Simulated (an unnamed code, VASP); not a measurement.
# CuF: VASP beside the unnamed code, part 2 of 2

One calculation is typed for both programs; each brings its own data sets. How far apart do they land? The cell is generated by rule, not measured, and may not be a known phase. Of the first pair: The two relaxations start from unlike cells of this crystal (the structure described is the unnamed code's start), so only their ends are compared.

VASP 6.6.1 and the unnamed code.

So far: Starting point; VASP: relaxation of cell and atoms, PBE, pair 1; the unnamed code: relaxation of cell and atoms, PBE, pair 1; Differences.

### 5. The unnamed code: relaxation of cell and atoms, PBE, pair 2

Level of this step: the unnamed code beside VASP: Kohn-Sham DFT, plane waves, PBE (unnamed code).

The relaxed volume is the usual yardstick between codes: in a stiff, nearly cubic crystal its relative difference is about their pressure difference at one cell divided by the bulk modulus. Its start cell is another than that of the pair before, and may be another structure of the material.

The cell is taken from a series of runs on this material, whose earlier steps may have relaxed, scaled, displaced or heated it; both programs get it as it stands.

File input.yaml:

```yaml
crystal:
  lattice:
    - [3.5348722285, 0.0, 0.0]
    - [-1.7674361142, 3.061289149, 0.0]
    - [0.0, 0.0, 5.5225723557]
  atoms:
    - { symbol: Cu, position: [0.3333333333, 0.6666666667, 0.25] }
    - { symbol: Cu, position: [0.6666666667, 0.3333333333, 0.75] }
    - { symbol: F, position: [0.6666666667, 0.3333333333, 0.25] }
    - { symbol: F, position: [0.3333333333, 0.6666666667, 0.75] }
kpoints:
  mp_grid: { grid: [12, 12, 8] }
hamiltonian:
  xc: pbe
scf:
  occupations: { method: methfessel_paxton, width: 0.15 }
output:
  forces: true
  stress: true
  eigenvalues: true
relax:
  adjacent_minimum: "off"
  f_tol: 0.001
  max_steps: 60
  cell: { stress_tol: 0.01 }
```

Started as:

```sh
$ dft run input.yaml --threads 4 --pin off --max-ram 7168MiB --backend cpu --events-out ev --progress --plain --runs-dir out
```

Numbers of over 12 decimals in the logs are rounded to 6 here.

The log of the run:

```text
[...]
Crystal: 4 atoms, lattice volume = 59.761 Å³
Basis set: ecut = 420 eV, 1141 PW (Γ), exchange–correlation on 48×48×80 points (8 copies of the dense FFT grid, shifted against one another)
Bands: 32, of which v1, the nominal top of the filled ones, is band 26 counted from 1 (25 counted from 0)
Symmetry: 24 space group operations
[...]
k-points: 95 of 1152
[...]
--- Relaxed structure (6 steps of the walk, 6 accepted, 2 SCFs on fresh bases) ---
[...]
cell:  # Å, volume = 59.8254 Å³
    - [3.533679, -2.8857828452973355e-11, 0]
    - [-1.766840, 3.060256, 0]
    - [0, 0, 5.532232]
  atoms:
    - { symbol: Cu, position: [0.333333, 0.666667, 0.250000] }
    - { symbol: Cu, position: [0.666667, 0.333333, 0.750000] }
    - { symbol: F, position: [0.666667, 0.333333, 0.250000] }
    - { symbol: F, position: [0.333333, 0.666667, 0.750000] }
[key lines of the parts left out:]
SCF converged after 9 iterations
Free energy (F): -14864.639909 eV
Fermi energy:    6.965857 eV
P = ⅓ Tr σ = 0.0017 GPa (0.017 kbar)
```

Wall time 20 s (4 threads of Arm Neoverse V2, shared host).

### 6. VASP: relaxation of cell and atoms, PBE, pair 2

The same cell, functional, mesh and smearing now go to VASP, with its own data sets.

File INCAR:

```
SYSTEM = CuF
PREC = Accurate
ENCUT = 600
EDIFF = 1E-07
NELM = 120
ISMEAR = 1
SIGMA = 0.15
LREAL = .FALSE.
ALGO = Normal
GGA = PE
NBANDS = 24
LASPH = .TRUE.
LORBIT = 11
LWAVE = .FALSE.
LCHARG = .FALSE.
ISIF = 3
IBRION = 2
NSW = 80
EDIFFG = -0.005
GGA_COMPAT = .FALSE.
NELMIN = 4
KPAR = 2
```

File POSCAR:

```
CuF
1.0
    3.5348720000      0.0000000000      0.0000000000
   -1.7674360000      3.0612890000      0.0000000000
    0.0000000000      0.0000000000      5.5225720000
Cu F
2 2
Direct
    0.3333331700      0.6666666667      0.2500000000
    0.6666665034      0.3333333333      0.7500000000
    0.6666665034      0.3333333333      0.2500000000
    0.3333331700      0.6666666667      0.7500000000
```

File KPOINTS:

```
Automatic mesh
0
Gamma
12 12 8
0 0 0
```

PAW data sets: Cu and F (PBE family, release 64).

Started as:

```sh
$ mpirun -np 2 vasp_std
```

The log of the run:

```text
[... set-up lines as in an earlier step ...]
 entering main loop
       N       E                     dE             d eps       ncg     rms          rms(c)
DAV:   1     0.381924645488E+03    0.38192E+03   -0.19127E+04  4568   0.235E+03
DAV:   2     0.380871421863E+02   -0.34384E+03   -0.32463E+03  4736   0.438E+02
DAV:   3    -0.145146079145E+02   -0.52602E+02   -0.51229E+02  6232   0.194E+02
DAV:   4    -0.159530523154E+02   -0.14384E+01   -0.14340E+01  5368   0.337E+01
[...]
DAV:  13    -0.142962091820E+02   -0.26065E-05   -0.19105E-05  5960   0.518E-02    0.536E-03
DAV:  14    -0.142962098419E+02   -0.65990E-06   -0.29276E-06  5944   0.170E-02    0.157E-03
DAV:  15    -0.142962098442E+02   -0.22974E-08   -0.39150E-07  4704   0.910E-03
   1 F= -.14296210E+02 E0= -.14295527E+02  d E =-.142962E+02
[... from here on, the cycles between the ionic steps are left out ...]
   2 F= -.14296387E+02 E0= -.14295714E+02  d E =-.177478E-03
   3 F= -.14296593E+02 E0= -.14295947E+02  d E =-.383173E-03
   4 F= -.14296703E+02 E0= -.14296056E+02  d E =-.109955E-03
   5 F= -.14296962E+02 E0= -.14296312E+02  d E =-.368853E-03
   6 F= -.14297138E+02 E0= -.14296485E+02  d E =-.544673E-03
   7 F= -.14297139E+02 E0= -.14296487E+02  d E =-.546269E-03
[...]
reached required accuracy - stopping structural energy minimisation
```

Hardware: 2 MPI ranks of AMD EPYC 7R43 (Zen 3), shared host.

OUTCAR, selected parts (step 6):

```text
  Total       -0.0025131     -0.0025131     -0.0058809      0.0000000      0.0000000      0.0000000
  in kB       -0.0680299     -0.0680299     -0.1591982      0.0000000      0.0000000      0.0000000
  external PRESSURE =      -0.0984193 kB  Pullay stress =       0.0000000 kB

 POSITION                                       TOTAL-FORCE (eV/Angst)
 -----------------------------------------------------------------------------------
     -0.00000      2.04649      1.35985         0.000000      0.000000     -0.000000
      1.77231      1.02324      4.07954        -0.000000     -0.000000     -0.000000
      1.77231      1.02324      1.35985         0.000000     -0.000000      0.000000
     -0.00000      2.04649      4.07954        -0.000000      0.000000     -0.000000
 -----------------------------------------------------------------------------------
    total drift:                                0.002031     -0.000045     -0.000000

  FREE ENERGIE OF THE ION-ELECTRON SYSTEM (eV)
  ---------------------------------------------------
  free  energy   TOTEN  =       -14.2971392864 eV

  energy  without entropy=      -14.2951816338  energy(sigma->0) =      -14.29648674

[... 1 part as in an earlier step ...]

[... 3 further parts left out ...]
[key lines of the parts left out:]
E-fermi :   2.5839
```

### 7. Side by side

What differs besides the data sets and the points named for the pairs above, as far as they apply: the data sets hold 52 valence electrons in the unnamed code (on its default PAW (the set named soft_2) files) and 36 in VASP. Total energies have different zeros and are not compared.

The two programs side by side:

| quantity | unnamed code | VASP | difference |
| --- | --- | --- | --- |
| volume (Å³) | 59.83 | 59.19 | +1.08 % |
| edge a after relaxation, in the typed setting (Å) | 3.534 | 3.545 | -0.31 % |
| edge c after relaxation, in the typed setting (Å) | 5.532 | 5.439 | +1.71 % |

### 8. The unnamed code: relaxation of cell and atoms, PBE, pair 3

The relaxed volume is the usual yardstick between codes: in a stiff, nearly cubic crystal its relative difference is about their pressure difference at one cell divided by the bulk modulus.

The cell is taken from a series of runs on this material, whose earlier steps may have relaxed, scaled, displaced or heated it; both programs get it as it stands.

File input.yaml:

```yaml
crystal:
  lattice:
    - [3.547521178, 0.0, 0.0]
    - [-1.773760589, 3.0722434606, 0.0]
    - [0.0, 0.0, 5.4086279515]
  atoms:
    - { symbol: Cu, position: [0.3333333333, 0.6666666667, 0.25] }
    - { symbol: Cu, position: [0.6666666667, 0.3333333333, 0.75] }
    - { symbol: F, position: [0.6666666667, 0.3333333333, 0.25] }
    - { symbol: F, position: [0.3333333333, 0.6666666667, 0.75] }
kpoints:
  mp_grid: { grid: [12, 12, 8] }
hamiltonian:
  xc: pbe
scf:
  occupations: { method: gaussian, width: 0.1 }
output:
  forces: true
  stress: true
  eigenvalues: true
  write_density: true
  write_potential: true
  elf: true
  volumetric_format: npy
relax:
  adjacent_minimum: "off"
  f_tol: 0.005
  max_steps: 80
  cell: { stress_tol: 0.05 }
```

Started as:

```sh
$ dft run input.yaml --threads 4 --pin off --max-ram 7168MiB --backend cpu --events-out ev --progress --plain --runs-dir out
```

The log of the run:

```text
[...]
Crystal: 4 atoms, lattice volume = 58.948 Å³
Basis set: ecut = 420 eV, 1141 PW (Γ), exchange–correlation on 48×48×80 points (8 copies of the dense FFT grid, shifted against one another)
Bands: 32, of which v1, the nominal top of the filled ones, is band 26 counted from 1 (25 counted from 0)
Symmetry: 24 space group operations
[...]
k-points: 95 of 1152
[...]
--- Relaxed structure (7 steps of the walk, 7 accepted, 3 SCFs on fresh bases) ---
[...]
cell:  # Å, volume = 59.7612 Å³
    - [3.534872, 0, 0.0]
    - [-1.767436, 3.061289, 0.0]
    - [0.0, 0.0, 5.522572]
  atoms:
    - { symbol: Cu, position: [0.333333, 0.666667, 0.25] }
    - { symbol: Cu, position: [0.666667, 0.333333, 0.75] }
    - { symbol: F, position: [0.666667, 0.333333, 0.25] }
    - { symbol: F, position: [0.333333, 0.666667, 0.75] }
[key lines of the parts left out:]
SCF converged after 7 iterations
Free energy (F): -14864.645765 eV
Fermi energy:    6.982649 eV
P = ⅓ Tr σ = 0.0106 GPa (0.106 kbar)
```

Elapsed: 24 s, on 4 threads of Arm Neoverse V2, shared host.

### 9. VASP: relaxation of cell and atoms, PBE, pair 3

The same cell, functional, mesh and smearing now go to VASP, with its own data sets.

Changes to INCAR since step 6:

```diff
@@ -5,4 +5,4 @@
 NELM = 120
-ISMEAR = 1
-SIGMA = 0.15
+ISMEAR = 0
+SIGMA = 0.1
 LREAL = .FALSE.
```

File POSCAR:

```
CuF
1.0
    3.5475210000      0.0000000000      0.0000000000
   -1.7737610000      3.0722430000      0.0000000000
    0.0000000000      0.0000000000      5.4086280000
Cu F
2 2
Direct
    0.3333335213      0.6666667607      0.2500000000
    0.6666668547      0.3333334273      0.7500000000
    0.6666668547      0.3333334273      0.2500000000
    0.3333335213      0.6666667607      0.7500000000
```

KPOINTS is that of step 6.

Started as:

```sh
$ mpirun -np 2 vasp_std
```

The log of the run:

```text
[... set-up lines as in an earlier step ...]
 entering main loop
       N       E                     dE             d eps       ncg     rms          rms(c)
DAV:   1     0.379894095245E+03    0.37989E+03   -0.19127E+04  4608   0.235E+03
DAV:   2     0.381426994801E+02   -0.34175E+03   -0.32303E+03  4776   0.439E+02
DAV:   3    -0.144899456283E+02   -0.52633E+02   -0.51093E+02  6160   0.194E+02
DAV:   4    -0.159516934504E+02   -0.14617E+01   -0.14580E+01  5408   0.341E+01
[...]
DAV:  13    -0.143015108966E+02   -0.28911E-05   -0.19280E-05  5752   0.491E-02    0.545E-03
DAV:  14    -0.143015115039E+02   -0.60735E-06   -0.26024E-06  6120   0.163E-02    0.149E-03
DAV:  15    -0.143015115050E+02   -0.10568E-08   -0.34898E-07  4760   0.901E-03
   1 F= -.14301512E+02 E0= -.14295026E+02  d E =-.143015E+02
[...]
2 F= -.14301525E+02 E0= -.14295042E+02  d E =-.132690E-04
[...]
3 F= -.14301540E+02 E0= -.14295059E+02  d E =-.287894E-04
[...]
4 F= -.14301566E+02 E0= -.14295090E+02  d E =-.549707E-04
[...]
5 F= -.14301598E+02 E0= -.14295131E+02  d E =-.868926E-04
[...]
reached required accuracy - stopping structural energy minimisation
```

From OUTCAR (step 9):

```text
  Total       -0.0133735     -0.0133735      0.0094253      0.0000000      0.0000000      0.0000000
  in kB       -0.3623338     -0.3623337      0.2553638      0.0000001      0.0000000      0.0000000
  external PRESSURE =      -0.1564346 kB  Pullay stress =       0.0000000 kB

 POSITION                                       TOTAL-FORCE (eV/Angst)
 -----------------------------------------------------------------------------------
      0.00000      2.04775      1.35701         0.000000      0.000000      0.000000
      1.77340      1.02387      4.07103         0.000000     -0.000000      0.000000
      1.77340      1.02387      1.35701         0.000000     -0.000000      0.000000
      0.00000      2.04775      4.07103        -0.000000      0.000000      0.000000
 -----------------------------------------------------------------------------------
    total drift:                               -0.001021     -0.000589     -0.000020

  FREE ENERGIE OF THE ION-ELECTRON SYSTEM (eV)
  ---------------------------------------------------
  free  energy   TOTEN  =       -14.3015983976 eV

  energy  without entropy=      -14.2886630890  energy(sigma->0) =      -14.29513074

[... 2 parts as in an earlier step ...]

[... 2 further parts left out ...]
[key lines of the parts left out:]
E-fermi :   2.5934
```

### 10. Differences

What differs besides the data sets and the points named for the pairs above, as far as they apply: the data sets hold 52 valence electrons in the unnamed code (on its default PAW (the set named soft_2) files) and 36 in VASP. Total energies have different zeros and are not compared.

The two programs side by side:

| quantity | unnamed code | VASP | difference |
| --- | --- | --- | --- |
| volume (Å³) | 59.76 | 59.14 | +1.06 % |
| edge a after relaxation, in the typed setting (Å) | 3.535 | 3.547 | -0.34 % |
| edge c after relaxation, in the typed setting (Å) | 5.523 | 5.428 | +1.74 % |

### 11. What came out

| Item | Value |
| --- | --- |
| difference in edge c after relaxation, in the typed setting (relaxation of cell and atoms, PBE, pair 1) | -0.47 % |
| difference in edge c after relaxation, in the typed setting (relaxation of cell and atoms, PBE, pair 2) | 1.7 % |
| difference in edge c after relaxation, in the typed setting (relaxation of cell and atoms, PBE, pair 3) | 1.7 % |

**Reading.** The difference in edge c after relaxation, in the typed setting is 1.7 % (relaxation of cell and atoms, PBE, pair 3), beyond the 1.2 % picked in this series as the mark of a large difference, as far as the stopping tolerances let one tell. The data sets hold unlike numbers of valence electrons (52 in the unnamed code and 36 in VASP), so part of the differences may come from the potentials. How closely two codes agree says nothing of how well the functional describes the real material.

[Lines on the potential files, build, host, timing and source positions are cut from VASP's logs without a mark.]

[Logs are printed without paths, hosts, clocks, repeated set-up lines and the standing remarks that a program may print on its own settings, such as how far it seeks lower states.]

[Hosts, paths, dates, database ids (printed as entryN), source tags and the programs' standing remarks are cut or masked in the printed files.]

[VASP runs that did not converge can be left out without a line of their own.]
